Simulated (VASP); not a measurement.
Data:

```xyz
4
Lattice="2.0190 -3.4969 0.0000 2.0190 3.4969 0.0000 0.0000 0.0000 5.4965" Properties=species:S:1:pos:R:3 pbc="T T T"
Mn     0.0000     0.0000     2.7482
Mn     0.0000     0.0000     0.0000
Sb     2.0190     1.1657     1.3741
Sb     2.0190    -1.1657     4.1223
```
Starting moments (μB, in the order of the record's atoms Mn Mn Sb Sb): 3.0 3.0 -0.1 -0.1.

Computed with PBE GGA with D3 dispersion (zero damping), VASP's PBE PAW potentials (set 64) (plane waves; VASP 6.6.1). Settings: 520 eV cut-off, 10×10×6 Γ-centred mesh, tetrahedra with Blöchl corrections, potentials Mn_pv Sb.

Unless said otherwise, spin-orbit coupling is left out, though it shifts the bands of the heavy elements here.

Q: Estimate the cell moment, energy per atom (σ→0), band gap (on the k-mesh) with the smallest direct gap where there is one.

A: 
```yaml
band gap (on the k-mesh): none (metal, semimetal or under 0.01 eV)
cell_moment: 6.05 μB
energy per atom (σ→0): -6.867 eV/atom
```

Q: Give the moment on each site (PAW-sphere projection).

A: 
| site | moment (μB) |
|---|---|
| Mn1 | 3.06 |
| Mn2 | 3.06 |
| Sb3 | -0.12 |
| Sb4 | -0.12 |

Only differences to runs with the same potentials and settings are physical.

The compound is MnSb in the NiAs type structure. It was relaxed first, which changed the volume by -9 %.
